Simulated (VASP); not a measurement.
Set up this calculation in VASP 6.6.1, as the native input.

| Property | Result |
| --- | --- |
| Task | single point |
| Functional | PBEsol |
| Potentials or basis | VASP PAW PBE potentials, release 64 (Ni, Te) |
| Cutoff | 520 eV |
| k mesh | 6 × 6 × 6 |
| Occupations | fermi-dirac, width 0.2 eV |
| Spin | no spin polarisation |
| Dipole correction | no |
| Further INCAR settings | ALGO = Normal; EDIFF = 1e-06; NBANDS = 18 |

The structure of NiTe2 lies in POSCAR:

```
NiTe2
1.0
    0.0000000000      3.2727162543      3.2727162543
    3.2727162543      0.0000000000      3.2727162543
    3.2727162543      3.2727162543      0.0000000000
Ni Te
1 2
Direct
    0.0000000000      0.0000000000      0.0000000000
    0.2500000000      0.2500000000      0.2500000000
    0.7500000000      0.7500000000      0.7500000000
```

The cell was built by a generator and needn't be a form met in nature.

These files were run (other wordings do the same):

INCAR

```
  ALGO = Normal
  EDIFF = 1E-6
  ENCUT = 520
  GGA = PS
  ISIF = 2
  ISMEAR = -1
  LASPH = T
  LCHARG = T
  LELF = T
  LREAL = F
  LVHAR = T
  LWAVE = F
  NBANDS = 18
  NELM = 100
  PREC = Accurate
  SIGMA = 0.2
```

KPOINTS

```
k-points
0
Gamma
  6 6 6
```

Potentials or basis: VASP PAW PBE potentials, release 64 (Ni, Te).

Command:

```console
$ cat potpaw_PBE.64/Ni/POTCAR potpaw_PBE.64/Te/POTCAR > POTCAR
$ mpirun -np 1 vasp_std > vasp.out
```

Results of the run:

```json
{
  "Pressure": "-2.7 GPa",
  "Band gap on the k mesh": "none (metal or under the smearing width)"
}
```

Caveat: the PAW data sets were made with another functional, which shifts forces and pressure a little.

Wall time 28 s on 1 thread of Intel(R) Xeon(R) Platinum 8259CL CPU @ 2.50GHz (Skylake/Cascade Lake), with other jobs on the host, peak memory 0.2 GiB.
